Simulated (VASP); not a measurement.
Level of theory: PBEsol GGA, VASP's PBE PAW potentials (set 64) (plane waves; VASP).

A VASP calculation is set up with these files.

INCAR:
```
! general
SYSTEM  = VN
PREC    = Accurate
ENCUT   = 520
LREAL   = F
LASPH   = T

! electronic loop
EDIFF   = 1E-6
NELM    = 100
ALGO    = Normal
LMAXMIX = 4

! smearing
ISMEAR  = 0
SIGMA   = 0.05

! functional
GGA     = PS

! spin
ISPIN   = 2
MAGMOM  = 2.0 0.0

! ions
IBRION  = 2
NSW     = 60
ISIF    = 3
EDIFFG  = -0.01

! output
LWAVE   = F
LCHARG  = F
LORBIT  = 10
```

**KPOINTS**
```
Automatic mesh
0
Gamma
10 10 10
0 0 0
```

POSCAR:
```
VN
1.0
  0.0000000000   2.0664000000   2.0664000000
  2.0664000000   0.0000000000   2.0664000000
  2.0664000000   2.0664000000   0.0000000000
V N
1 1
direct
  0.5000000000   0.5000000000   0.5000000000
  0.0000000000   0.0000000000   0.0000000000
```

POTCAR, in this order: V_sv N (PBE.64 set). Program: vasp_std.

What VASP printed:

File OSZICAR:
```
       N       E                     dE             d eps       ncg     rms          rms(c)
DAV:   1     0.158706658261E+03    0.15871E+03   -0.11333E+04  2632   0.149E+03
DAV:   2    -0.187832775446E+02   -0.17749E+03   -0.17169E+03  2842   0.418E+02
DAV:   3    -0.251372924159E+02   -0.63540E+01   -0.62770E+01  2980   0.837E+01
DAV:   4    -0.251967735105E+02   -0.59481E-01   -0.59413E-01  2818   0.835E+00
DAV:   5    -0.251972192532E+02   -0.44574E-03   -0.44567E-03  2980   0.716E-01    0.314E+01
DAV:   6    -0.215464744947E+02    0.36507E+01   -0.25303E+01  3528   0.667E+01    0.964E+00
DAV:   7    -0.206960325413E+02    0.85044E+00   -0.66705E+00  3136   0.322E+01    0.968E+00
DAV:   8    -0.205468904503E+02    0.14914E+00   -0.64781E-01  2698   0.114E+01    0.170E+00
DAV:   9    -0.205426178172E+02    0.42726E-02   -0.30492E-02  2866   0.222E+00    0.705E-01
DAV:  10    -0.205414629540E+02    0.11549E-02   -0.38864E-03  2920   0.802E-01    0.299E-01
DAV:  11    -0.205407541070E+02    0.70885E-03   -0.15281E-03  2680   0.553E-01    0.127E-01
DAV:  12    -0.205407105291E+02    0.43578E-04   -0.33400E-04  2704   0.235E-01    0.366E-02
DAV:  13    -0.205407146425E+02   -0.41134E-05   -0.16827E-05  2740   0.484E-02    0.288E-02
DAV:  14    -0.205407168937E+02   -0.22512E-05   -0.43521E-06  2284   0.242E-02    0.145E-02
DAV:  15    -0.205407189084E+02   -0.20147E-05   -0.99875E-07  1562   0.124E-02    0.107E-02
DAV:  16    -0.205407216325E+02   -0.27241E-05   -0.21632E-06  2042   0.158E-02    0.848E-03
DAV:  17    -0.205407252457E+02   -0.36132E-05   -0.84677E-06  2930   0.303E-02    0.477E-03
DAV:  18    -0.205407263216E+02   -0.10759E-05   -0.47867E-06  2828   0.225E-02    0.153E-03
DAV:  19    -0.205407264355E+02   -0.11398E-06   -0.71765E-07  1316   0.834E-03
   1 F= -.20540726E+02 E0= -.20539389E+02  d E =-.205407E+02  mag=     0.0005
       N       E                     dE             d eps       ncg     rms          rms(c)
DAV:   1    -0.228385394689E+02   -0.22978E+01   -0.51454E+01  2632   0.107E+02    0.213E+01
DAV:   2    -0.208848683763E+02    0.19537E+01   -0.81355E+00  2632   0.450E+01    0.452E+00
DAV:   3    -0.205692306203E+02    0.31564E+00   -0.10051E+00  3424   0.120E+01    0.299E+00
DAV:   4    -0.204956409743E+02    0.73590E-01   -0.35243E-01  2704   0.856E+00    0.166E+00
DAV:   5    -0.204920531964E+02    0.35878E-02   -0.20684E-02  2836   0.229E+00    0.402E-01
DAV:   6    -0.204911075832E+02    0.94561E-03   -0.41937E-03  2812   0.932E-01    0.462E-02
DAV:   7    -0.204911021223E+02    0.54608E-05   -0.10206E-04  2916   0.145E-01    0.278E-02
DAV:   8    -0.204910970085E+02    0.51138E-05   -0.12459E-05  3168   0.515E-02    0.625E-03
DAV:   9    -0.204910974262E+02   -0.41770E-06   -0.93462E-07  1480   0.102E-02
   2 F= -.20491097E+02 E0= -.20489951E+02  d E =0.496290E-01  mag=     0.0000
       N       E                     dE             d eps       ncg     rms          rms(c)
DAV:   1    -0.215348577125E+02   -0.10438E+01   -0.20651E+01  2632   0.718E+01    0.129E+01
DAV:   2    -0.210026347120E+02    0.53222E+00   -0.59751E+00  2692   0.357E+01    0.458E+00
DAV:   3    -0.205921792659E+02    0.41046E+00   -0.82236E-01  3400   0.123E+01    0.174E+00
DAV:   4    -0.205745788929E+02    0.17600E-01   -0.13197E-01  2908   0.354E+00    0.608E-01
DAV:   5    -0.205724196008E+02    0.21593E-02   -0.77690E-03  3512   0.106E+00    0.430E-01
DAV:   6    -0.205718330281E+02    0.58657E-03   -0.42724E-03  2952   0.926E-01    0.196E-01
DAV:   7    -0.205716774430E+02    0.15559E-03   -0.66939E-04  2764   0.403E-01    0.173E-02
DAV:   8    -0.205716771429E+02    0.30011E-06   -0.16555E-05  2704   0.527E-02    0.111E-02
DAV:   9    -0.205716758965E+02    0.12463E-05   -0.59594E-06  2960   0.315E-02    0.242E-03
DAV:  10    -0.205716757927E+02    0.10387E-06   -0.48126E-07  1328   0.865E-03
   3 F= -.20571676E+02 E0= -.20570415E+02  d E =-.309494E-01  mag=     0.0000
       N       E                     dE             d eps       ncg     rms          rms(c)
DAV:   1    -0.205718358539E+02   -0.15996E-03   -0.32155E-03  2632   0.869E-01    0.159E-01
DAV:   2    -0.205717323584E+02    0.10350E-03   -0.69662E-04  2656   0.402E-01    0.501E-02
DAV:   3    -0.205716908032E+02    0.41555E-04   -0.11120E-04  3484   0.136E-01    0.231E-02
DAV:   4    -0.205716863469E+02    0.44563E-05   -0.20830E-05  2800   0.595E-02    0.976E-03
DAV:   5    -0.205716863956E+02   -0.48736E-07   -0.10362E-06  1748   0.133E-02
   4 F= -.20571686E+02 E0= -.20570427E+02  d E =-.309600E-01  mag=     0.0000
```

**OUTCAR**
```
------------------------ aborting loop because EDIFF is reached ----------------------------------------
  FORCE on cell =-STRESS in cart. coord.  units (eV):
  Direction    XX          YY          ZZ          XY          YZ          ZX
  --------------------------------------------------------------------------------------
  Total       -0.0014581     -0.0014581     -0.0014581      0.0000000      0.0000000      0.0000000
  in kB       -0.1380604     -0.1380604     -0.1380604      0.0000000      0.0000000      0.0000000
  external PRESSURE =      -0.1380604 kB  Pullay stress =       0.0000000 kB
  volume of cell :       16.92
      direct lattice vectors                 reciprocal lattice vectors
    -0.000000000  2.037665576  2.037665576    -0.245378832  0.245378832  0.245378832
     2.037665576 -0.000000000  2.037665576     0.245378832 -0.245378832  0.245378832
     2.037665576  2.037665576  0.000000000     0.245378832  0.245378832 -0.245378832
  FREE ENERGIE OF THE ION-ELECTRON SYSTEM (eV)
  ---------------------------------------------------
  free  energy   TOTEN  =       -20.5716863956 eV

  energy  without entropy=      -20.5691675405  energy(sigma->0) =      -20.57042697

 total charge

# of ion       s       p       d       tot
------------------------------------------
    1        2.251   6.304   3.209  11.763
    2        1.240   2.520   0.000   3.760
--------------------------------------------------
tot          3.491   8.824   3.209  15.523

 magnetization (x)

# of ion       s       p       d       tot
------------------------------------------
    1        0.000  -0.000   0.000   0.000
    2        0.000  -0.000   0.000  -0.000
--------------------------------------------------
tot          0.000  -0.000   0.000   0.000

 reached required accuracy - stopping structural energy minimisation
```
(Selected blocks of OUTCAR.)

CONTCAR:
```
VN
   1.00000000000000
    -0.0000000000000000    2.0376655762443576    2.0376655762443576
     2.0376655762443576   -0.0000000000000000    2.0376655762443576
     2.0376655762443576    2.0376655762443576    0.0000000000000000
  V               N
     1     1
Direct
     0.5000000000000000    0.5000000000000000    0.5000000000000000
     0.0000000000000000    1.0000000000000000    0.0000000000000000
```

Energy and stress use the plane-wave basis of the starting cell. The moments were started parallel, and other spin orders were not tried in this run.

The structure comes from a measured VN entry (Fm-3m) of the Crystallography Open Database, whose conditions weren't checked. This run relaxes it. Symmetry was kept, so distortions that lower it aren't found.
